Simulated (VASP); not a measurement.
Output of a VASP run:

File OSZICAR:
```
       N       E                     dE             d eps       ncg     rms          rms(c)
DAV:   1     0.842888045580E+02    0.84289E+02   -0.81813E+03  1544   0.136E+03
DAV:   2    -0.196348868205E+01   -0.86252E+02   -0.84519E+02  1579   0.300E+02
DAV:   3    -0.850063726870E+01   -0.65371E+01   -0.64756E+01  1934   0.830E+01
DAV:   4    -0.865888377830E+01   -0.15825E+00   -0.15821E+00  1840   0.141E+01
DAV:   5    -0.866511326409E+01   -0.62295E-02   -0.62293E-02  2077   0.257E+00    0.337E+00
DAV:   6    -0.840394344252E+01    0.26117E+00   -0.26183E-01  1879   0.221E+00    0.186E+00
DAV:   7    -0.832441637462E+01    0.79527E-01   -0.22875E-01  1834   0.337E+00    0.428E-01
DAV:   8    -0.832422640072E+01    0.18997E-03   -0.13526E-02  1874   0.152E+00    0.161E-01
DAV:   9    -0.832420517132E+01    0.21229E-04   -0.94561E-04  1939   0.427E-01    0.330E-02
DAV:  10    -0.832418799529E+01    0.17176E-04   -0.95610E-05  1822   0.598E-02    0.133E-02
DAV:  11    -0.832419081593E+01   -0.28206E-05   -0.14879E-05  1744   0.417E-02    0.802E-03
DAV:  12    -0.832419066557E+01    0.15036E-06   -0.55435E-07  1934   0.106E-02    0.510E-03
DAV:  13    -0.832419066136E+01    0.42062E-08   -0.47708E-07  1849   0.879E-03
   1 F= -.83241907E+01 E0= -.83243930E+01  d E =0.607147E-03
```

File OUTCAR:
```
------------------------ aborting loop because EDIFF is reached ----------------------------------------
  FORCE on cell =-STRESS in cart. coord.  units (eV):
  Direction    XX          YY          ZZ          XY          YZ          ZX
  --------------------------------------------------------------------------------------
  Total        0.1720500      0.1720500      0.5438713      0.0000000     -0.0000000      0.0000000
  in kB        3.6513900      3.6513900     11.5424953      0.0000000     -0.0000000      0.0000000
  external PRESSURE =       6.2817584 kB  Pullay stress =       0.0000000 kB
  volume of cell :       75.49
      direct lattice vectors                 reciprocal lattice vectors
     0.000000000  3.371425625  3.320854241    -0.148305214  0.148305214  0.150563669
     3.371425625  0.000000000  3.320854241     0.148305214 -0.148305214  0.150563669
     3.371425625  3.371425625  0.000000000     0.148305214  0.148305214 -0.150563669
  FREE ENERGIE OF THE ION-ELECTRON SYSTEM (eV)
  ---------------------------------------------------
  free  energy   TOTEN  =        -8.3241906614 eV

  energy  without entropy=       -8.3247978081  energy(sigma->0) =       -8.32439304
```
(Selected blocks of OUTCAR.)

POSCAR:
```
Mg2Sn
1
    0.0000000000     3.3714256251     3.3208542407
    3.3714256251     0.0000000000     3.3208542407
    3.3714256251     3.3714256251     0.0000000000
Mg Sn
2 1
Direct
  0.2500000000   0.2500000000   0.2500000000
  0.7500000000   0.7500000000   0.7500000000
  0.0000000000   1.0000000000   1.0000000000
```

**Question.** Write an INCAR and KPOINTS that could have produced this output.

**Answer.** This is not unique; one that fits is the input of the run itself, PBEsol GGA, plane waves, VASP's PBE PAW potentials (set 64).

INCAR:
```
ALGO = Normal
EDIFF = 1E-7
ENCUT = 480
GGA = PS
ISIF = 2
ISMEAR = 1
LASPH = T
LCHARG = F
LMAXMIX = 4
LREAL = F
LWAVE = F
NELM = 100
PREC = Accurate
SIGMA = 0.1
SYSTEM = Mg2Sn
```

File KPOINTS:
```
Automatic mesh
0
Gamma
8 8 8
0 0 0
```

POTCAR, in this order: Mg Sn_d (PBE.64 set). Program: vasp_std.

The compound is Mg2Sn in the antifluorite structure. This cell was strained or had an atom moved on purpose.
